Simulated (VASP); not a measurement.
OSZICAR of a VASP run on PbSe (rock salt):

### OSZICAR
```
       N       E                     dE             d eps       ncg     rms          rms(c)
DAV:   1     0.153470608057E+03    0.15347E+03   -0.92151E+03  1660   0.134E+03
DAV:   2     0.386617530094E+01   -0.14960E+03   -0.14618E+03  1790   0.336E+02
DAV:   3    -0.823934124312E+01   -0.12106E+02   -0.11875E+02  2152   0.101E+02
DAV:   4    -0.851668652237E+01   -0.27735E+00   -0.27715E+00  1802   0.192E+01
DAV:   5    -0.852666545204E+01   -0.99789E-02   -0.99788E-02  2206   0.349E+00    0.270E+00
DAV:   6    -0.819555302656E+01    0.33111E+00   -0.91452E-01  2368   0.715E+00    0.146E+00
DAV:   7    -0.819164655086E+01    0.39065E-02   -0.13363E-01  1826   0.198E+00    0.833E-01
DAV:   8    -0.819538400752E+01   -0.37375E-02   -0.15046E-02  1790   0.157E+00    0.176E-01
DAV:   9    -0.819486833685E+01    0.51567E-03   -0.27941E-03  2478   0.572E-01    0.657E-02
DAV:  10    -0.819497048955E+01   -0.10215E-03   -0.25190E-04  1778   0.128E-01    0.212E-02
DAV:  11    -0.819497758454E+01   -0.70950E-05   -0.70039E-05  2012   0.958E-02    0.552E-03
DAV:  12    -0.819497792362E+01   -0.33908E-06   -0.41247E-06  2048   0.164E-02    0.200E-03
DAV:  13    -0.819497795523E+01   -0.31612E-07   -0.46529E-07  1844   0.506E-03
   1 F= -.81949780E+01 E0= -.81949780E+01  d E =-.454680E-12
```

Question: Which electronic solver shows in the log?

Answer: It is blocked Davidson (ALGO = Normal, or the opening steps of other solvers). The INCAR had ALGO = Normal.

Question: Can the final energy be trusted as converged?

Answer: Self-consistency was reached. It stopped with EDIFF = 1E-7, NELM = 100 (PBE GGA, plane waves, VASP's PBE PAW potentials (set 64)).

The compound is PbSe in the rock salt structure. This cell was strained or had an atom moved on purpose.
